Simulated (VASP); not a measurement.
# HfReO4 (P1) in VASP: single point with PBE

Aim: the single point of HfReO4 with PBE.

All numbers are computed with VASP 6.6.1; they aren't measurements. Logs are shortened: lines on timing, memory, paths and dates and some standing lists are left out, and cuts for length are marked.

## (1) The cell of the first run

The typed cell holds 12 atoms: a = 4.965 Å, b = 5.910 Å, c = 5.415 Å, α = 87.36°, β = 92.61°, γ = 89.00°.

## (2) Single point, PBE

File POSCAR:

```
HfReO4
1.0
    4.9651530000      0.0434740000      0.0024900000
    0.0509840000      5.9081280000      0.1395850000
   -0.2504860000      0.1235540000      5.4074280000
Re Hf O
2 2 8
Direct
    0.0284820000      0.2015240000      0.2717160000
    0.0023270000      0.8253560000      0.7576770000
    0.4926690000      0.6349290000      0.2503600000
    0.4830930000      0.3357030000      0.7602210000
    0.1495120000      0.1664480000      0.9413040000
    0.8030690000      0.1169510000      0.5689380000
    0.8186070000      0.9079390000      0.0675320000
    0.1941950000      0.8428400000      0.4337660000
    0.2554600000      0.3758090000      0.4167230000
    0.7029860000      0.3276810000      0.0808570000
    0.7158030000      0.6397030000      0.5851430000
    0.3160350000      0.5981570000      0.8740120000
```

File INCAR.step1:

```
SYSTEM = HfReO4
  ALGO = Normal
  EDIFF = 1E-6
  ENCUT = 520
  GGA = PE
  ISIF = 2
  ISMEAR = -1
  LASPH = .TRUE.
  LCHARG = .TRUE.
  LMAXMIX = 4
  LREAL = .FALSE.
  LWAVE = .FALSE.
  NBANDS = 53
  NELM = 100
  PREC = Accurate
  SIGMA = 0.1
```

File KPOINTS.step1:

```
Automatic mesh
0
Gamma
  4 3 4
  0.5 0.5 0
```

File INCAR.step2:

```
SYSTEM = HfReO4
  ALGO = Normal
  EDIFF = 1E-6
  ENCUT = 520
  GGA = PE
  ICHARG = 11
  ISIF = 2
  ISMEAR = -5
  LASPH = .TRUE.
  LCHARG = .FALSE.
  LMAXMIX = 4
  LORBIT = 11
  LREAL = .FALSE.
  LWAVE = .FALSE.
  NEDOS = 1001
  NELM = 100
  PREC = Accurate
  SIGMA = 0.1
```

File KPOINTS.step2:

```
k-points
0
G
  6 5 6
  0 0 0
```

Potentials or basis: VASP PAW PBE potentials, release 64 (Re, Hf_pv, O).

On the command line:

```bash
$ cat potpaw_PBE.64/Re/POTCAR potpaw_PBE.64/Hf_pv/POTCAR potpaw_PBE.64/O/POTCAR > POTCAR
$ cp INCAR.step1 INCAR
$ cp KPOINTS.step1 KPOINTS
$ mpirun -np 1 vasp_std > vasp.out
$ cp INCAR.step2 INCAR
$ cp KPOINTS.step2 KPOINTS
$ mpirun -np 1 vasp_std > vasp.out
```

OUTCAR:

```text
SYSTEM = HfReO4
   EDIFF = 1E-6
   ENCUT = 520
   GGA = PE
   ICHARG = 11
   ISIF = 2
   ISMEAR = -5
   LASPH = .TRUE.
   LORBIT = 11
   LREAL = .FALSE.
   NELM = 100
   PREC = Accurate

 ion  position               nearest neighbor table
   1  0.028  0.202  0.272-   9 1.73   5 1.93  10 1.99   6 2.05   7 2.34   8 2.38   2 3.37   3 3.48
                             4 3.53   3 3.66
   2  0.002  0.825  0.758-   7 2.02  11 2.03   8 2.03  12 2.09   6 2.16   5 2.40   1 3.37   3 3.65

   3  0.493  0.635  0.250-  11 2.08   9 2.14  12 2.20   8 2.21  10 2.32   7 2.51   4 3.21   4 3.26
                             1 3.48   2 3.65   1 3.66
   4  0.483  0.336  0.760-  12 1.89  10 2.01   9 2.13   5 2.20   6 2.34  11 2.34   3 3.21   3 3.26
                             1 3.53
   5  0.150  0.166  0.941-   1 1.93   4 2.20   2 2.40
   6  0.803  0.117  0.569-   1 2.05   2 2.16   4 2.34
   7  0.819  0.908  0.068-   2 2.02   1 2.34   3 2.51
   8  0.194  0.843  0.434-   2 2.03   3 2.21   1 2.38
   9  0.255  0.376  0.417-   1 1.73   4 2.13   3 2.14
  10  0.703  0.328  0.081-   1 1.99   4 2.01   3 2.32
  11  0.716  0.640  0.585-   2 2.03   3 2.08   4 2.34
  12  0.316  0.598  0.874-   4 1.89   2 2.09   3 2.20

  LATTYP: Found a triclinic cell.
 ALAT       =     9.5087293276
 B/A-ratio  =     0.6215337923
 C/A-ratio  =     0.5221879575
 COS(alpha) =     0.0173909695
 COS(beta)  =     0.5070542501
 COS(gamma) =     0.6568088850

  Lattice vectors:

 A1 = (  -4.7656510000,  -6.0751560000,  -5.5495030000)
 A2 = (  -0.0509840000,  -5.9081280000,  -0.1395850000)
 A3 = (  -4.9651530000,  -0.0434740000,  -0.0024900000)

Analysis of symmetry for initial positions (statically):
=====================================================================
 Subroutine PRICEL returns:
 Original cell was already a primitive cell.

 Routine SETGRP: Setting up the symmetry group for a
 triclinic supercell.

 Subroutine GETGRP returns: Found  1 space group operations
 (whereof  1 operations were pure point group operations)
 out of a pool of  2 trial point group operations.

The static configuration has the point symmetry C_1 .

Analysis of symmetry for dynamics (positions and initial velocities):
=====================================================================
 Subroutine PRICEL returns:
 Original cell was already a primitive cell.

 Routine SETGRP: Setting up the symmetry group for a
 triclinic supercell.

 Subroutine GETGRP returns: Found  1 space group operations
 (whereof  1 operations were pure point group operations)
 out of a pool of  2 trial point group operations.

The dynamic configuration has the point symmetry C_1 .

 Subroutine INISYM returns: Found  1 space group operations
 (whereof  1 operations are pure point group operations),
 and found     1 'primitive' translations

----------------------------------------------------------------------------------------

                                     Primitive cell

  volume of cell :     158.5302

  direct lattice vectors                    reciprocal lattice vectors
     4.965153000  0.043474000  0.002490000     0.201416119 -0.001959604  0.009374889
     0.050984000  5.908128000  0.139585000    -0.001480948  0.169364179 -0.003938393
    -0.250486000  0.123554000  5.407428000    -0.000054519 -0.004370991  0.185028150

  length of vectors
     4.965343946  5.909996599  5.414636313     0.201643700  0.169416437  0.185079779

  position of ions in fractional coordinates (direct lattice)
     0.028482000  0.201524000  0.271716000
     0.002327000  0.825356000  0.757677000
     0.492669000  0.634929000  0.250360000
     0.483093000  0.335703000  0.760221000
     0.149512000  0.166448000  0.941304000
     0.803069000  0.116951000  0.568938000
     0.818607000  0.907939000  0.067532000
     0.194195000  0.842840000  0.433766000
     0.255460000  0.375809000  0.416723000
     0.702986000  0.327681000  0.080857000
     0.715803000  0.639703000  0.585143000
     0.316035000  0.598157000  0.874012000

[... 29 lines left out ...]

  Length of vectors
     0.033607283  0.033883287  0.030846630

  Shift w.r.t. Gamma in fractional coordinates (k-lattice)
     0.000000000  0.000000000  0.000000000

 TETIRR: Found    540 inequivalent tetrahedra from     1080

 Subroutine IBZKPT returns following result:
 ===========================================

 Found     92 irreducible k-points:

 Following reciprocal coordinates:
            Coordinates               Weight
  0.000000  0.000000  0.000000      1.000000
  0.166667 -0.000000  0.000000      2.000000
  0.333333 -0.000000  0.000000      2.000000
  0.500000  0.000000  0.000000      1.000000
  0.000000  0.200000 -0.000000      2.000000
  0.166667  0.200000 -0.000000      2.000000
[... 16 lines left out ...]
  0.000000  0.200000  0.166667      2.000000
  0.166667  0.200000  0.166667      2.000000
 [... further k-points ...]
   k-points           NKPTS =     92   k-points in BZ     NKDIM =     92   number of bands    NBANDS=     49
   number of dos      NEDOS =   1001   number of ions     NIONS =     12
   total plane-waves  NPLWV =  76800
   dimension x,y,z NGX =    40 NGY =   48 NGZ =   40
   dimension x,y,z NGXF=    80 NGYF=   96 NGZF=   80
   ions per type =               2   2   8
   NGX,Y,Z   is equivalent  to a cutoff of  13.39, 13.50, 12.28 a.u.
   NGXF,Y,Z  is equivalent  to a cutoff of  26.79, 27.00, 24.56 a.u.
 SYSTEM =  HfReO4
   PREC   = accura    normal or accurate (medium, high low for compatibility)
   ISTART =      0    job   : 0-new  1-cont  2-samecut
   ICHARG =     11    charge: 1-file 2-atom 10-const
   ISPIN  =      1    spin polarized calculation?
   LNONCOLLINEAR =      F non collinear calculations
   LSORBIT =      F    spin-orbit coupling
   LASPH  =      T    aspherical Exc in radial PAW
   ENCUT  =  520.0 eV  38.22 Ry    6.18 a.u.   9.23 10.99 10.07*2*pi/ulx,y,z
   NELM   =    100;   NELMIN=  2; NELMDL=  0     # of ELM steps
   EDIFF  = 0.1E-05   stopping-criterion for ELM
   LREAL  =      F    real-space projection
   EDIFFG = 0.1E-04   stopping-criterion for IOM
   NSW    =      0    number of steps for IOM
   IBRION =     -1    ionic relax: 0-MD 1-quasi-New 2-CG
   NFREE  =      0    steps in history (QN), initial steepest desc. (CG)
   ISIF   =      2    stress and relaxation
   ISYM   =      2    0-nonsym 1-usesym 2-fastsym
   POTIM  = 0.5000    time-step for ionic-motion
   TEBEG  =    0.0;   TEEND  =   0.0 temperature during run
   PSTRESS=    0.0 pullay stress
   NELECT =      82.0000    total number of electrons
   NUPDOWN=      -1.0000    fix difference up-down
   EMIN   =  10.00;   EMAX   =-10.00  energy-range for DOS
   EFERMI =   0.00;   METHOD = LEGACY
   ISMEAR =    -5;   SIGMA  =   0.10  broadening in eV -4-tet -1-fermi 0-gaus
   EFERMI_NEDOS =   21; number of points for ismear=-14 and -15
   IALGO  =     38    algorithm
   IMIX   =      4    mixing-type and parameters
     AMIX     =   0.40;   BMIX     =  1.00
     AMIX_MAG =   1.60;   BMIX_MAG =  1.00
  volume/ion in A,a.u.               =      13.21        89.15
  Fermi-wavevector in a.u.,A,eV,Ry     =   1.314142  2.483367 23.496826  1.726968
  Thomas-Fermi vector in A             =   2.444415
   LORBIT       =     11    0 simple, 1 ext, 2 COOP (PROOUT), +10 PAW based schemes
   GGA     = PE    functional components
   LHFCALC =     F    Hartree Fock is set to
   AEXX    =    0.0000 exact exchange contribution
   IVDW    =     0    specifies the selected vdW correction
   LEPSILON=     F    determine dielectric tensor
   LRPA    =     F    only Hartree local field effects (RPA)
 non-spin polarized calculation
 Fermi weights with tetrahedron method with Bloechl corrections
  energy-cutoff  :      520.00
  volume of cell :      158.53
 maximum number of plane-waves:      4292
 NGX is ok and might be reduce to    40

 number of electron      82.0000013 magnetization

 Free energy of the ion-electron system (eV)
  ---------------------------------------------------
  ext. energy  EPLUGINS =         0.00000000
  ---------------------------------------------------
  free energy    TOTEN  =      -105.30609243 eV

  energy without entropy =     -105.30609243  energy(sigma->0) =     -105.30609243

 E-fermi :   4.5137     XC(G=0): -10.7443

 val. band max:        4.5206506259   @ k =   0.5000  -0.0000   0.3333
 cond. band min:       4.5012445413   @ k =   0.3333   0.4000   0.3333
 fundamental gap:     -0.0194060846
 Fermi energy:         4.5136977568

 k-point     1 :       0.0000    0.0000    0.0000
  band No.  band energies     occupation
      1     -28.2485      2.00000
      2     -28.1108      2.00000
      3     -28.0536      2.00000
      4     -27.7668      2.00000
      5     -27.6698      2.00000
      6     -27.4604      2.00000
[... 1237 lines left out ...]
     48       6.7306      0.00000
     49       7.0138      0.00000

 [... further k-points ...]
[... 5 lines left out ...]
  --------------------------------------------------------------------------------------
  -------------------------------------------------------------------------------------
  Total       -8.3382579     -8.6300110     -8.7150590      3.3915651     -0.3129530      6.6758792
  in kB      -84.2701946    -87.2187831    -88.0783160     34.2766858     -3.1628441     67.4694455
  external PRESSURE =     -86.5224313 kB  Pullay stress =       0.0000000 kB

 VOLUME and BASIS-vectors are now :
 -----------------------------------------------------------------------------
  energy-cutoff  :      520.00
  volume of cell :      158.53
      direct lattice vectors                 reciprocal lattice vectors
     4.965153000  0.043474000  0.002490000     0.201416119 -0.001959604  0.009374889
     0.050984000  5.908128000  0.139585000    -0.001480948  0.169364179 -0.003938393
    -0.250486000  0.123554000  5.407428000    -0.000054519 -0.004370991  0.185028150

 POSITION                                       TOTAL-FORCE (eV/Angst)
 -----------------------------------------------------------------------------------
      0.08363      1.22544      1.49749        -6.778120     -7.148521     -2.592816
     -0.13615      4.97002      4.21230        -1.215889      2.693342      0.179170
      2.41584      3.80359      1.44366         1.102861      2.032193      0.058880
      2.22532      2.09831      4.15890         1.473252     -2.657027      0.583701
      0.51505      1.10620      5.11364         2.977109     -0.369426     -1.923500
      3.85081      0.79617      3.09482         0.070357     -0.190483     -0.321898
      4.09388      5.40815      0.49395        -0.896616     -2.303317     -0.125479
      0.89853      5.04164      2.46369         0.945821      0.530531     -0.408568
      1.18317      2.28292      2.30649         4.340738      3.335026      2.417308
      3.48689      1.97653      0.48472        -0.338995      1.989253      1.057734
      3.44012      3.88286      3.25519         0.215986     -0.664102     -0.771469
      1.38073      3.65572      4.81044        -1.896505      2.752530      1.846936
 -----------------------------------------------------------------------------------
    total drift:                                0.059792      0.037368      0.021653

  FREE ENERGIE OF THE ION-ELECTRON SYSTEM (eV)
  ---------------------------------------------------
  free  energy   TOTEN  =      -105.3060924328 eV

  energy  without entropy=     -105.3060924328  energy(sigma->0) =     -105.30609243

 total charge

# of ion       s       p       d       tot
------------------------------------------
    1        0.553   0.688   4.801   6.043
    2        0.448   0.531   4.487   5.466
    3        0.263   6.424   1.366   8.052
    4        0.315   6.572   1.558   8.445
    5        1.566   3.435   0.000   5.002
    6        1.560   3.394   0.000   4.954
    7        1.568   3.346   0.000   4.913
    8        1.562   3.384   0.000   4.946
    9        1.572   3.577   0.000   5.149
   10        1.562   3.478   0.000   5.040
   11        1.558   3.424   0.000   4.982
   12        1.565   3.522   0.000   5.087
--------------------------------------------------
tot         14.092  41.775  12.212  68.079
```

Wall time 28 min (1 thread of Intel Xeon Platinum 8259CL at 2.50GHz (Skylake/Cascade Lake), shared host); peak memory 0.67 GiB.

Results:

| Item | Value |
| --- | --- |
| Valence electrons inside the program's atomic spheres | Re 6.04, 5.47; Hf 8.05, 8.45; O 5.00, 4.95, 4.91, 5.15, 5.04, 4.98, 5.09 (each value once) |

Caveat: spin-orbit coupling is left out, which moves the levels of the heavy elements.
